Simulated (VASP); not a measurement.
# NdN (F-43m) in VASP: single point with PBE

Aim: the single point of NdN with PBE.

All numbers are computed with VASP 6.6.1; they aren't measurements. Logs are shortened: lines on timing, memory, paths and dates and some standing lists are left out, and cuts for length are marked.

**1. The cell of the first run**

It takes space group F-43m (No. 216, cubic). The conventional cell has a = 5.557 Å, b = 5.557 Å, c = 5.557 Å, α = 90.00°, β = 90.00°, γ = 90.00°. Within 3.2 Å of Nd (site symmetry -43m) lie 4 N at 2.41 Å. Within 3.2 Å of N (site symmetry -43m) lie 4 Nd at 2.41 Å.

**2. Single point, PBE, collinear spin, ferromagnetic start**

File INCAR:

```
ALGO = Normal
EDIFF = 1E-6
ENCUT = 600
GGA = PE
GGA_COMPAT = False
ISIF = 2
ISMEAR = -1
ISPIN = 2
LASPH = True
LCHARG = False
LMAXMIX = 6
LORBIT = 11
LREAL = False
LWAVE = False
MAGMOM = 4.5 0
NBANDS = 20
NELM = 200
PREC = Accurate
SIGMA = 0.05
```

File KPOINTS:

```
k-points
0
Gamma
  8 8 8
```

File POSCAR:

```
NdN
1.0
    0.0000000000      2.7784993900      2.7784993900
    2.7784993900      0.0000000000      2.7784993900
    2.7784993900      2.7784993900      0.0000000000
Nd N
1 1
Direct
    0.0000000000      0.0000000000      0.0000000000
    0.2500000000      0.2500000000      0.2500000000
```

Potentials or basis: VASP PAW PBE potentials, release 64 (Nd, N).

Launch:

```sh
$ cat potpaw_PBE.64/Nd/POTCAR potpaw_PBE.64/N/POTCAR > POTCAR
$ mpirun -np 1 vasp_std > vasp.out
```

OUTCAR:

```text
EDIFF = 1E-6
   ENCUT = 600
   GGA = PE
   ISIF = 2
   ISMEAR = -1
   ISPIN = 2
   LASPH = True
   LORBIT = 11
   LREAL = False
   NELM = 200
   PREC = Accurate

 ion  position               nearest neighbor table
   1  0.000  0.000  0.000-   2 2.41   2 2.41   2 2.41   2 2.41
   2  0.250  0.250  0.250-   1 2.41   1 2.41   1 2.41   1 2.41

  LATTYP: Found a face centered cubic cell.
 ALAT       =     5.5569987800

  Lattice vectors:

 A1 = (   0.0000000000,   2.7784993900,   2.7784993900)
 A2 = (   2.7784993900,   0.0000000000,   2.7784993900)
 A3 = (   2.7784993900,   2.7784993900,   0.0000000000)

Analysis of symmetry for initial positions (statically):
=====================================================================
 Subroutine PRICEL returns:
 Original cell was already a primitive cell.

 Routine SETGRP: Setting up the symmetry group for a
 face centered cubic supercell.

 Subroutine GETGRP returns: Found 24 space group operations
 (whereof 24 operations were pure point group operations)
 out of a pool of 48 trial point group operations.

The static configuration has the point symmetry T_d .

Analysis of symmetry for dynamics (positions and initial velocities):
=====================================================================
 Subroutine PRICEL returns:
 Original cell was already a primitive cell.

 Routine SETGRP: Setting up the symmetry group for a
 face centered cubic supercell.

 Subroutine GETGRP returns: Found 24 space group operations
 (whereof 24 operations were pure point group operations)
 out of a pool of 48 trial point group operations.

The dynamic configuration has the point symmetry T_d .

Analysis of structural, dynamic, and magnetic symmetry:
=====================================================================
 Subroutine PRICEL returns:
 Original cell was already a primitive cell.

 Routine SETGRP: Setting up the symmetry group for a
 face centered cubic supercell.

 Subroutine GETGRP returns: Found 24 space group operations
 (whereof 24 operations were pure point group operations)
 out of a pool of 48 trial point group operations.

The overall configuration has the point symmetry T_d .

 Subroutine INISYM returns: Found 24 space group operations
 (whereof 24 operations are pure point group operations),
 and found     1 'primitive' translations

----------------------------------------------------------------------------------------

                                     Primitive cell

  volume of cell :      42.9004

  direct lattice vectors                    reciprocal lattice vectors
     0.000000000  2.778499390  2.778499390    -0.179953252  0.179953252  0.179953252
     2.778499390  0.000000000  2.778499390     0.179953252 -0.179953252  0.179953252
     2.778499390  2.778499390  0.000000000     0.179953252  0.179953252 -0.179953252

  length of vectors
     3.929391520  3.929391520  3.929391520     0.311688175  0.311688175  0.311688175

  position of ions in fractional coordinates (direct lattice)
     0.000000000  0.000000000  0.000000000
     0.250000000  0.250000000  0.250000000

  ion indices of the primitive-cell ions
   primitive index   ion index
                 1           1
                 2           2

----------------------------------------------------------------------------------------

 KPOINTS: k-points

Automatic generation of k-mesh.
 Grid dimensions read from file:
 generate k-points for:    8    8    8

 Generating k-lattice:

  Cartesian coordinates                     Fractional coordinates (reciprocal lattice)
    -0.022494156  0.022494156  0.022494156     0.125000000  0.000000000  0.000000000
     0.022494156 -0.022494156  0.022494156     0.000000000  0.125000000  0.000000000
     0.022494156  0.022494156 -0.022494156     0.000000000  0.000000000  0.125000000

  Length of vectors
     0.038961022  0.038961022  0.038961022

  Shift w.r.t. Gamma in fractional coordinates (k-lattice)
     0.000000000  0.000000000  0.000000000

 Subroutine IBZKPT returns following result:
 ===========================================

 Found     29 irreducible k-points:

 Following reciprocal coordinates:
            Coordinates               Weight
  0.000000  0.000000  0.000000      1.000000
  0.125000  0.000000  0.000000      8.000000
  0.250000  0.000000  0.000000      8.000000
  0.375000  0.000000  0.000000      8.000000
  0.500000  0.000000  0.000000      4.000000
  0.125000  0.125000  0.000000      6.000000
[... 16 lines left out ...]
  0.500000  0.250000  0.125000     48.000000
 -0.375000  0.250000  0.125000     24.000000
 [... further k-points ...]
   k-points           NKPTS =     29   k-points in BZ     NKDIM =     29   number of bands    NBANDS=     20
   number of dos      NEDOS =    301   number of ions     NIONS =      2
   total plane-waves  NPLWV =  32768
   dimension x,y,z NGX =    32 NGY =   32 NGZ =   32
   dimension x,y,z NGXF=    64 NGYF=   64 NGZF=   64
   ions per type =               1   1
   NGX,Y,Z   is equivalent  to a cutoff of  13.54, 13.54, 13.54 a.u.
   NGXF,Y,Z  is equivalent  to a cutoff of  27.08, 27.08, 27.08 a.u.
 SYSTEM =  unknown system
   PREC   = accura    normal or accurate (medium, high low for compatibility)
   ISTART =      0    job   : 0-new  1-cont  2-samecut
   ICHARG =      2    charge: 1-file 2-atom 10-const
   ISPIN  =      2    spin polarized calculation?
   LNONCOLLINEAR =      F non collinear calculations
   LSORBIT =      F    spin-orbit coupling
   LASPH  =      T    aspherical Exc in radial PAW
   ENCUT  =  600.0 eV  44.10 Ry    6.64 a.u.   7.85  7.85  7.85*2*pi/ulx,y,z
   NELM   =    200;   NELMIN=  2; NELMDL= -5     # of ELM steps
   EDIFF  = 0.1E-05   stopping-criterion for ELM
   LREAL  =      F    real-space projection
[... 7 lines left out ...]
   TEBEG  =    0.0;   TEEND  =   0.0 temperature during run
   PSTRESS=    0.0 pullay stress
   NELECT =      19.0000    total number of electrons
   NUPDOWN=      -1.0000    fix difference up-down
   EMIN   =  10.00;   EMAX   =-10.00  energy-range for DOS
   EFERMI =   0.00;   METHOD = LEGACY
   ISMEAR =    -1;   SIGMA  =   0.05  broadening in eV -4-tet -1-fermi 0-gaus
   EFERMI_NEDOS =   21; number of points for ismear=-14 and -15
   IALGO  =     38    algorithm
   IMIX   =      4    mixing-type and parameters
     AMIX     =   0.40;   BMIX     =  1.00
     AMIX_MAG =   1.60;   BMIX_MAG =  1.00
  volume/ion in A,a.u.               =      21.45       144.75
  Fermi-wavevector in a.u.,A,eV,Ry     =   1.247879  2.358149 21.187011  1.557201
  Thomas-Fermi vector in A             =   2.381991
   LORBIT       =     11    0 simple, 1 ext, 2 COOP (PROOUT), +10 PAW based schemes
   GGA     = PE    functional components
   LHFCALC =     F    Hartree Fock is set to
   AEXX    =    0.0000 exact exchange contribution
   IVDW    =     0    specifies the selected vdW correction
   LEPSILON=     F    determine dielectric tensor
   LRPA    =     F    only Hartree local field effects (RPA)
 spin polarized calculation
  energy-cutoff  :      600.00
  volume of cell :       42.90
 maximum number of plane-waves:      1459
   NGX = 15   NGY = 15   NGZ = 15

 number of electron      19.0000002 magnetization       3.0000930

 Free energy of the ion-electron system (eV)
  ---------------------------------------------------
  ext. energy  EPLUGINS =         0.00000000
  ---------------------------------------------------
  free energy    TOTEN  =       -17.16655697 eV

  energy without entropy =      -17.08869242  energy(sigma->0) =      -17.12762469

 E-fermi :   3.5762     XC(G=0):  -9.7905

 val. band max:        3.5759165968   @ k =  -0.2500   0.3750   0.1250
 cond. band min:       3.5780415881   @ k =   0.3750   0.1250   0.0000
 fundamental gap:      0.0021249913
 Fermi energy:         3.5762173923

 spin component 1

 k-point     1 :       0.0000    0.0000    0.0000
  band No.  band energies     occupation
      1     -33.0768      1.00000
      2     -13.9234      1.00000
      3     -13.9234      1.00000
      4     -13.9234      1.00000
      5      -8.6713      1.00000
      6       1.1958      1.00000
[... 12 lines left out ...]
     19      11.0177      0.00000
     20      11.0177      0.00000

 k-point     2 :       0.1250    0.0000    0.0000
  band No.  band energies     occupation
      1     -33.0671      1.00000
      2     -14.0937      1.00000
      3     -13.9394      1.00000
      4     -13.9393      1.00000
      5      -8.5098      1.00000
      6       1.0826      1.00000
[... 498 lines left out ...]
 k-point    24 :      -0.3750    0.2500    0.1250
  band No.  band energies     occupation
      1     -32.9991      1.00000
      2     -14.8418      1.00000
      3     -14.2622      1.00000
      4     -14.0942      1.00000
      5      -7.6656      1.00000
      6       1.5358      1.00000
[... 12 lines left out ...]
     19      10.6659      0.00000
     20      10.8782      0.00000

 [... further k-points ...]

 spin component 2

 k-point     1 :       0.0000    0.0000    0.0000
  band No.  band energies     occupation
      1     -31.7012      1.00000
      2     -12.8948      1.00000
      3     -12.8948      1.00000
      4     -12.8948      1.00000
      5      -8.8593      1.00000
      6       1.2125      1.00000
[... 12 lines left out ...]
     19      11.4909      0.00000
     20      11.4909      0.00000

 k-point     2 :       0.1250    0.0000    0.0000
  band No.  band energies     occupation
      1     -31.6900      1.00000
      2     -13.1134      1.00000
      3     -12.9130      1.00000
      4     -12.9130      1.00000
      5      -8.6610      1.00000
      6       1.1427      1.00000
[... 498 lines left out ...]
 k-point    24 :      -0.3750    0.2500    0.1250
  band No.  band energies     occupation
      1     -31.6114      1.00000
      2     -14.0281      1.00000
      3     -13.2801      1.00000
      4     -13.0892      1.00000
      5      -7.6873      1.00000
      6       1.6113      1.00000
[... 12 lines left out ...]
     19      11.1768      0.00000
     20      11.4112      0.00000

 [... further k-points ...]

------------------------ aborting loop because EDIFF is reached ----------------------------------------

  FORCE on cell =-STRESS in cart. coord.  units (eV):
  Direction    XX          YY          ZZ          XY          YZ          ZX
  --------------------------------------------------------------------------------------
  -------------------------------------------------------------------------------------
  Total       -1.7462590     -1.7462590     -1.7462590      0.0000000      0.0000000      0.0000000
  in kB      -65.2166262    -65.2166262    -65.2166262      0.0000000      0.0000000      0.0000000
  external PRESSURE =     -65.2166262 kB  Pullay stress =       0.0000000 kB

 VOLUME and BASIS-vectors are now :
 -----------------------------------------------------------------------------
  energy-cutoff  :      600.00
  volume of cell :       42.90
      direct lattice vectors                 reciprocal lattice vectors
     0.000000000  2.778499390  2.778499390    -0.179953252  0.179953252  0.179953252
     2.778499390  0.000000000  2.778499390     0.179953252 -0.179953252  0.179953252
     2.778499390  2.778499390  0.000000000     0.179953252  0.179953252 -0.179953252

 POSITION                                       TOTAL-FORCE (eV/Angst)
 -----------------------------------------------------------------------------------
      0.00000      0.00000      0.00000         0.000000      0.000000      0.000000
      1.38925      1.38925      1.38925        -0.000000     -0.000000     -0.000000
 -----------------------------------------------------------------------------------
    total drift:                               -0.000000     -0.000000     -0.000000

  FREE ENERGIE OF THE ION-ELECTRON SYSTEM (eV)
  ---------------------------------------------------
  free  energy   TOTEN  =       -17.1665569672 eV

  energy  without entropy=      -17.0886924160  energy(sigma->0) =      -17.12762469

 total charge

# of ion       s       p       d       f       tot
--------------------------------------------------
    1        1.992   5.386   0.571   3.108  11.056
    2        1.266   2.342   0.000   0.000   3.607
--------------------------------------------------
tot          3.257   7.728   0.571   3.108  14.664

 magnetization (x)

# of ion       s       p       d       f       tot
--------------------------------------------------
    1       -0.009  -0.109   0.045   2.912   2.838
    2       -0.007  -0.138   0.000   0.000  -0.145
--------------------------------------------------
tot         -0.016  -0.247   0.045   2.912   2.693
```

It took 37 s on 1 thread of Intel Xeon 8481C, shared host; peak memory 0.24 GiB.

What came out:

```
Free energy                                           : -17.1666 eV
Pressure                                              : -6.5 GPa
Band gap on the k mesh                                : zero (filled and empty bands overlap)
Net moment                                            : 3.00 μB per cell
Site moments                                          : Nd +2.84; N -0.14 μB
Valence electrons inside the program's atomic spheres : Nd 11.06; N 3.61
```

Levels at points of the mesh, in eV from the Fermi level:
Spin up:
| k point | band 10 | band 11 | band 12 | band 13 | band 14 | band 15 |
| --- | --- | --- | --- | --- | --- | --- |
| (0.00, 0.00, 0.00) | -0.04 | -0.04 | -0.04 | 0.70 | 0.70 | 0.70 |
| (0.50, 0.00, 0.00) | -0.22 | 0.02 | 0.02 | 0.58 | 0.58 | 0.70 |
| (0.50, 0.50, 0.00) | -0.12 | -0.04 | -0.04 | 0.51 | 0.96 | 0.96 |
Spin down:
| k point | band 6 | band 7 | band 8 | band 9 | band 10 | band 11 |
| --- | --- | --- | --- | --- | --- | --- |
| (0.00, 0.00, 0.00) | -2.36 | -2.36 | -2.36 | 0.86 | 2.08 | 2.08 |
| (0.50, 0.00, 0.00) | -1.85 | -1.85 | -1.56 | 1.89 | 1.89 | 1.98 |
| (0.50, 0.50, 0.00) | -3.01 | -0.79 | -0.79 | 1.84 | 1.95 | 2.14 |

Caveat: the magnetic or orbital state may not be the lowest; the cell stands under tension; spin-orbit coupling is left out, which moves the levels of the heavy elements; semilocal functionals describe open f shells poorly, which spoils levels, moments and volumes.
